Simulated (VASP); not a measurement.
# Li in VASP: notebook

The runs below take Li through single point, with PBE.

Program: VASP 6.6.1. These are calculated values, not measurements. Logs are shortened: lines on timing, memory, paths and dates and some standing lists are left out, and cuts for length are marked.

## Step 1: Starting point

The cell holds a slab with vacuum, 1 atom: a = 4.852 Å, b = 4.852 Å, c = 20.000 Å, α = 90.00°, β = 90.00°, γ = 120.00°.

The slab is cut from a database's or a generator's crystal, which needn't be the stable form of the element.

## Step 2: Single point, PBE (bulk cell relaxed)

File INCAR:

```
PREC = Accurate
ENCUT = 520
EDIFF = 1E-6
ISMEAR = -1
SIGMA = 0.08
LREAL = F
LASPH = T
NELM = 60
ALGO = Normal
ISIF = 2
LWAVE = F
LCHARG = F
GGA = PE
NBANDS = 8
```

File KPOINTS:

```
regular mesh
0
Gamma
  18 18 18
```

File POSCAR:

```
Li
1.0
   -1.7154021332      1.7154021332      1.7154021332
    1.7154021332     -1.7154021332      1.7154021332
    1.7154021332      1.7154021332     -1.7154021332
Li
1
Direct
    0.0000000000      0.0000000000      0.0000000000
```

Potentials or basis: VASP PAW PBE potentials, release 64 (Li_sv).

On the command line:

```sh
$ cat potpaw_PBE.64/Li_sv/POTCAR > POTCAR
$ mpirun -np 1 vasp_std > vasp.out
```

OUTCAR:

```text
PREC = Accurate
   ENCUT = 520
   EDIFF = 1E-6
   ISMEAR = -1
   LREAL = F
   LASPH = T
   NELM = 60
   ISIF = 2
   GGA = PE

 ion  position               nearest neighbor table
   1  0.000  0.000  0.000-

  LATTYP: Found a body centered cubic cell.
 ALAT       =     3.4308042664

  Lattice vectors:

 A1 = (  -1.7154021332,   1.7154021332,   1.7154021332)
 A2 = (   1.7154021332,  -1.7154021332,   1.7154021332)
 A3 = (   1.7154021332,   1.7154021332,  -1.7154021332)

Analysis of symmetry for initial positions (statically):
=====================================================================
 Subroutine PRICEL returns:
 Original cell was already a primitive cell.

 Routine SETGRP: Setting up the symmetry group for a
 body centered cubic supercell.

 Subroutine GETGRP returns: Found 48 space group operations
 (whereof 48 operations were pure point group operations)
 out of a pool of 48 trial point group operations.

The static configuration has the point symmetry O_h .

Analysis of symmetry for dynamics (positions and initial velocities):
=====================================================================
 Subroutine PRICEL returns:
 Original cell was already a primitive cell.

 Routine SETGRP: Setting up the symmetry group for a
 body centered cubic supercell.

 Subroutine GETGRP returns: Found 48 space group operations
 (whereof 48 operations were pure point group operations)
 out of a pool of 48 trial point group operations.

The dynamic configuration has the point symmetry O_h .

 Subroutine INISYM returns: Found 48 space group operations
 (whereof 48 operations are pure point group operations),
 and found     1 'primitive' translations

----------------------------------------------------------------------------------------

                                     Primitive cell

  volume of cell :      20.1910

  direct lattice vectors                    reciprocal lattice vectors
    -1.715402133  1.715402133  1.715402133     0.000000000  0.291476844  0.291476844
     1.715402133 -1.715402133  1.715402133     0.291476844  0.000000000  0.291476844
     1.715402133  1.715402133 -1.715402133     0.291476844  0.291476844  0.000000000

  length of vectors
     2.971163650  2.971163650  2.971163650     0.412210506  0.412210506  0.412210506

  position of ions in fractional coordinates (direct lattice)
     0.000000000  0.000000000  0.000000000

  ion indices of the primitive-cell ions
   primitive index   ion index
                 1           1

----------------------------------------------------------------------------------------

 KPOINTS: regular mesh

Automatic generation of k-mesh.
 Grid dimensions read from file:
 generate k-points for:   18   18   18

 Generating k-lattice:

  Cartesian coordinates                     Fractional coordinates (reciprocal lattice)
     0.000000000  0.016193158  0.016193158     0.055555556  0.000000000  0.000000000
     0.016193158  0.000000000  0.016193158     0.000000000  0.055555556  0.000000000
     0.016193158  0.016193158  0.000000000     0.000000000  0.000000000  0.055555556

  Length of vectors
     0.022900584  0.022900584  0.022900584

  Shift w.r.t. Gamma in fractional coordinates (k-lattice)
     0.000000000  0.000000000  0.000000000

 Subroutine IBZKPT returns following result:
 ===========================================

 Found    195 irreducible k-points:

 Following reciprocal coordinates:
            Coordinates               Weight
  0.000000  0.000000  0.000000      1.000000
  0.055556  0.000000  0.000000     12.000000
  0.111111  0.000000  0.000000     12.000000
  0.166667  0.000000  0.000000     12.000000
  0.222222  0.000000  0.000000     12.000000
  0.277778  0.000000  0.000000     12.000000
[... 16 lines left out ...]
  0.333333  0.111111  0.000000     48.000000
  0.388889  0.111111  0.000000     48.000000
 [... further k-points ...]
   k-points           NKPTS =    195   k-points in BZ     NKDIM =    195   number of bands    NBANDS=      8
   number of dos      NEDOS =    301   number of ions     NIONS =      1
   total plane-waves  NPLWV =  13824
   dimension x,y,z NGX =    24 NGY =   24 NGZ =   24
   dimension x,y,z NGXF=    48 NGYF=   48 NGZF=   48
   ions per type =               1
   NGX,Y,Z   is equivalent  to a cutoff of  13.43, 13.43, 13.43 a.u.
   NGXF,Y,Z  is equivalent  to a cutoff of  26.86, 26.86, 26.86 a.u.
 SYSTEM =  unknown system
   PREC   = accura    normal or accurate (medium, high low for compatibility)
   ISTART =      0    job   : 0-new  1-cont  2-samecut
   ICHARG =      2    charge: 1-file 2-atom 10-const
   ISPIN  =      1    spin polarized calculation?
   LNONCOLLINEAR =      F non collinear calculations
   LSORBIT =      F    spin-orbit coupling
   LASPH  =      T    aspherical Exc in radial PAW
   ENCUT  =  520.0 eV  38.22 Ry    6.18 a.u.   5.52  5.52  5.52*2*pi/ulx,y,z
   NELM   =     60;   NELMIN=  2; NELMDL= -5     # of ELM steps
   EDIFF  = 0.1E-05   stopping-criterion for ELM
   LREAL  =      F    real-space projection
   EDIFFG = 0.1E-04   stopping-criterion for IOM
   NSW    =      0    number of steps for IOM
   IBRION =     -1    ionic relax: 0-MD 1-quasi-New 2-CG
   NFREE  =      0    steps in history (QN), initial steepest desc. (CG)
   ISIF   =      2    stress and relaxation
   ISYM   =      2    0-nonsym 1-usesym 2-fastsym
   POTIM  = 0.5000    time-step for ionic-motion
   TEBEG  =    0.0;   TEEND  =   0.0 temperature during run
   PSTRESS=    0.0 pullay stress
   NELECT =       3.0000    total number of electrons
   NUPDOWN=      -1.0000    fix difference up-down
   EMIN   =  10.00;   EMAX   =-10.00  energy-range for DOS
   EFERMI =   0.00;   METHOD = LEGACY
   ISMEAR =    -1;   SIGMA  =   0.08  broadening in eV -4-tet -1-fermi 0-gaus
   EFERMI_NEDOS =   21; number of points for ismear=-14 and -15
   IALGO  =     38    algorithm
   IMIX   =      4    mixing-type and parameters
     AMIX     =   0.40;   BMIX     =  1.00
     AMIX_MAG =   1.60;   BMIX_MAG =  1.00
  volume/ion in A,a.u.               =      20.19       136.26
  Fermi-wavevector in a.u.,A,eV,Ry     =   0.867087  1.638557 10.229401  0.751840
  Thomas-Fermi vector in A             =   1.985570
   LORBIT       =      0    0 simple, 1 ext, 2 COOP (PROOUT), +10 PAW based schemes
   GGA     = PE    functional components
   LHFCALC =     F    Hartree Fock is set to
   AEXX    =    0.0000 exact exchange contribution
   IVDW    =     0    specifies the selected vdW correction
   LEPSILON=     F    determine dielectric tensor
   LRPA    =     F    only Hartree local field effects (RPA)
 non-spin polarized calculation
  energy-cutoff  :      520.00
  volume of cell :       20.19
 maximum number of plane-waves:       559
 NGX is ok and might be reduce to    24
   NGX = 11   NGY = 11   NGZ = 11

 number of electron       3.0000001 magnetization

 Free energy of the ion-electron system (eV)
  ---------------------------------------------------
  ext. energy  EPLUGINS =         0.00000000
  ---------------------------------------------------
  free energy    TOTEN  =        -1.90994882 eV

  energy without entropy =       -1.90008946  energy(sigma->0) =       -1.90501914

 E-fermi :   0.6424     XC(G=0):  -7.0536

 val. band max:        0.6143024399   @ k =   0.2778   0.2222   0.0000
 cond. band min:       0.6668371031   @ k =   0.3333   0.1667   0.0000
 fundamental gap:      0.0525346632
 Fermi energy:         0.6424235578

 k-point     1 :       0.0000    0.0000    0.0000
  band No.  band energies     occupation
      1     -45.8866      2.00000
      2      -2.9293      2.00000
      3      15.2821      0.00000
      4      15.2821      0.00000
      5      15.2822      0.00000
      6      20.0616      0.00000
      7      20.0616      0.00000
      8      20.0616      0.00000

 k-point     2 :       0.0556    0.0000    0.0000
  band No.  band energies     occupation
      1     -45.8860      2.00000
      2      -2.8707      2.00000
      3      14.8851      0.00000
      4      14.9763      0.00000
      5      15.1789      0.00000
      6      19.0606      0.00000
      7      19.2297      0.00000
      8      20.3701      0.00000

 k-point     3 :       0.1111    0.0000    0.0000
  band No.  band energies     occupation
      1     -45.8843      2.00000
      2      -2.6952      2.00000
      3      13.6986      0.00000
      4      14.2896      0.00000
      5      14.8816      0.00000
      6      18.0272      0.00000
      7      18.1149      0.00000
      8      19.9463      0.00000

 k-point     4 :       0.1667    0.0000    0.0000
  band No.  band energies     occupation
      1     -45.8816      2.00000
      2      -2.4024      2.00000
      3      12.0241      0.00000
      4      13.5170      0.00000
      5      14.4421      0.00000
      6      17.1134      0.00000
      7      17.5627      0.00000
      8      19.8881      0.00000

 k-point     5 :       0.2222    0.0000    0.0000
  band No.  band energies     occupation
      1     -45.8784      2.00000
      2      -1.9931      2.00000
      3      10.2341      0.00000
      4      12.7933      0.00000
      5      13.9450      0.00000
      6      16.2576      0.00000
      7      17.4027      0.00000
      8      20.1386      0.00000

 k-point     6 :       0.2778    0.0000    0.0000
  band No.  band energies     occupation
      1     -45.8750      2.00000
      2      -1.4697      2.00000
      3       8.5027      0.00000
      4      12.1721      0.00000
      5      13.4677      0.00000
      6      15.5545      0.00000
      7      17.4072      0.00000
      8      20.6306      0.00000

 k-point     7 :       0.3333    0.0000    0.0000
  band No.  band energies     occupation
      1     -45.8718      2.00000
      2      -0.8420      2.00000
      3       6.9044      0.00000
      4      11.6764      0.00000
      5      13.0614      0.00000
      6      15.0066      0.00000
      7      17.5061      0.00000
      8      21.3070      0.00000

 k-point     8 :       0.3889    0.0000    0.0000
  band No.  band energies     occupation
      1     -45.8691      2.00000
      2      -0.1388      1.99989
      3       5.4963      0.00000
      4      11.3172      0.00000
      5      12.7559      0.00000
      6      14.6147      0.00000
      7      17.6448      0.00000
      8      22.1055      0.00000

 k-point     9 :       0.4444    0.0000    0.0000
  band No.  band energies     occupation
      1     -45.8674      2.00000
      2       0.5412      1.56003
      3       4.3893      0.00000
      4      11.0999      0.00000
      5      12.5674      0.00000
      6      14.3795      0.00000
      7      17.7632      0.00000
      8      22.8943      0.00000

 k-point    10 :       0.5000    0.0000    0.0000
  band No.  band energies     occupation
      1     -45.8668      2.00000
      2       0.8802      0.09739
      3       3.9070      0.00000
      4      11.0272      0.00000
      5      12.5037      0.00000
      6      14.3010      0.00000
      7      17.8090      0.00000
      8      23.2910      0.00000
[... 78 lines left out ...]
 k-point    18 :       0.4444    0.0556    0.0000
  band No.  band energies     occupation
      1     -45.8668      2.00000
      2       0.8425      0.15164
      3       4.0480      0.00000
      4      10.7735      0.00000
      5      11.9556      0.00000
      6      15.1598      0.00000
      7      17.9193      0.00000
      8      23.1655      0.00000

 k-point    19 :       0.1111    0.1111    0.0000
  band No.  band energies     occupation
      1     -45.8802      2.00000
      2      -2.2263      2.00000
      3      11.8997      0.00000
      4      12.2810      0.00000
      5      13.7245      0.00000
      6      17.4738      0.00000
      7      17.7892      0.00000
      8      20.0524      0.00000

 k-point    20 :       0.1667    0.1111   -0.0000
  band No.  band energies     occupation
      1     -45.8771      2.00000
      2      -1.8158      2.00000
      3      10.2508      0.00000
      4      11.4933      0.00000
      5      13.1244      0.00000
      6      17.3892      0.00000
      7      17.6685      0.00000
      8      20.3357      0.00000

 k-point    21 :       0.2222    0.1111    0.0000
  band No.  band energies     occupation
      1     -45.8739      2.00000
      2      -1.2903      2.00000
      3       8.5521      0.00000
      4      10.8894      0.00000
      5      12.5890      0.00000
      6      17.2060      0.00000
      7      17.6529      0.00000
      8      20.7719      0.00000

 k-point    22 :       0.2778    0.1111    0.0000
  band No.  band energies     occupation
      1     -45.8709      2.00000
      2      -0.6578      2.00000
      3       6.9662      0.00000
      4      10.4146      0.00000
      5      12.1487      0.00000
      6      16.9087      0.00000
      7      17.8312      0.00000
      8      21.3405      0.00000

 k-point    23 :       0.3333    0.1111    0.0000
  band No.  band energies     occupation
      1     -45.8684      2.00000
      2       0.0552      1.99870
      3       5.5575      0.00000
      4      10.0718      0.00000
      5      11.8237      0.00000
      6      16.6501      0.00000
      7      18.0700      0.00000
      8      22.0009      0.00000

 k-point    24 :       0.3889    0.1111    0.0000
  band No.  band energies     occupation
      1     -45.8668      2.00000
      2       0.7550      0.39323
      3       4.4353      0.00000
      4       9.8646      0.00000
      5      11.6250      0.00000
      6      16.4819      0.00000
      7      18.2751      0.00000
      8      22.7086      0.00000

 [... further k-points ...]
[... 5 lines left out ...]
  --------------------------------------------------------------------------------------
  -------------------------------------------------------------------------------------
  Total       -0.0032906     -0.0032906     -0.0032906      0.0000000      0.0000000     -0.0000000
  in kB       -0.2611125     -0.2611125     -0.2611125      0.0000000      0.0000000     -0.0000000
  external PRESSURE =      -0.2611125 kB  Pullay stress =       0.0000000 kB

 VOLUME and BASIS-vectors are now :
 -----------------------------------------------------------------------------
  energy-cutoff  :      520.00
  volume of cell :       20.19
      direct lattice vectors                 reciprocal lattice vectors
    -1.715402133  1.715402133  1.715402133     0.000000000  0.291476844  0.291476844
     1.715402133 -1.715402133  1.715402133     0.291476844  0.000000000  0.291476844
     1.715402133  1.715402133 -1.715402133     0.291476844  0.291476844  0.000000000

 POSITION                                       TOTAL-FORCE (eV/Angst)
 -----------------------------------------------------------------------------------
      0.00000      0.00000      0.00000        -0.000000     -0.000000     -0.000000
 -----------------------------------------------------------------------------------
    total drift:                               -0.000000      0.000000     -0.000000

  FREE ENERGIE OF THE ION-ELECTRON SYSTEM (eV)
  ---------------------------------------------------
  free  energy   TOTEN  =        -1.9099488189 eV

  energy  without entropy=       -1.9000894599  energy(sigma->0) =       -1.90501914
```

Wall time 20 s (1 thread of Intel Xeon Platinum 8259CL at 2.50GHz (Skylake/Cascade Lake), shared host); peak memory 0.14 GiB.

What came out:

```yaml
Free_energy: -1.9099 eV
Band_gap_on_the_k_mesh: none (metal or under the smearing width)
```

Caveat: the cutoff is under 1.25 times the usual one of these potentials, so pressure, stress and relaxed cells hold a basis-set (Pulay) error.

## Step 3: Single point, PBE

File INCAR:

```
SYSTEM = Li
ALGO = Normal
DIPOL = 0.5 0.5 0.500
EDIFF = 1E-6
ENCUT = 520
GGA = PE
IDIPOL = 3
ISIF = 2
ISMEAR = -1
LASPH = .TRUE.
LCHARG = .TRUE.
LDIPOL = .TRUE.
LELF = .TRUE.
LREAL = .FALSE.
LVACPOTAV = .TRUE.
LVHAR = .TRUE.
LWAVE = .FALSE.
NBANDS = 8
NELM = 80
PREC = Accurate
SIGMA = 0.08
```

File KPOINTS:

```
k-points
0
G
  9 9 1
  0 0 0
```

File POSCAR:

```
Li
1.0
    4.8518899234      0.0000000000      0.0000000000
   -2.4259449617      4.2018599300      0.0000000000
    0.0000000000      0.0000000000     20.0000000000
Li
1
Direct
    0.0000000000      0.0000000000      0.5000000000
```

Potentials or basis: VASP PAW PBE potentials, release 64 (Li_sv).

On the command line:

```sh
$ cat potpaw_PBE.64/Li_sv/POTCAR > POTCAR
$ mpirun -np 1 vasp_std > vasp.out
```

Run time: 65 s. Hardware: 1 thread of Intel Xeon Platinum 8259CL at 2.50GHz (Skylake/Cascade Lake), shared host; peak memory 0.43 GiB.

It converged, with:

| Property | Result |
| --- | --- |
| Free energy | -0.7276 eV |
| Band gap on the k mesh | none (metal or under the smearing width) |
| Work function of the upper face | 3.05 eV |
| Work function of the lower face | 3.05 eV |

Levels at points of the mesh, in eV from the Fermi level:
```
           k point  band 1  band 2  band 3  band 4
(0.00, 0.00, 0.00)  -49.07   -1.07    1.10    2.71
```

Caveat: the cutoff is under 1.25 times the usual one of these potentials, so pressure, stress and relaxed cells hold a basis-set (Pulay) error.

[end of part 1 of 2]
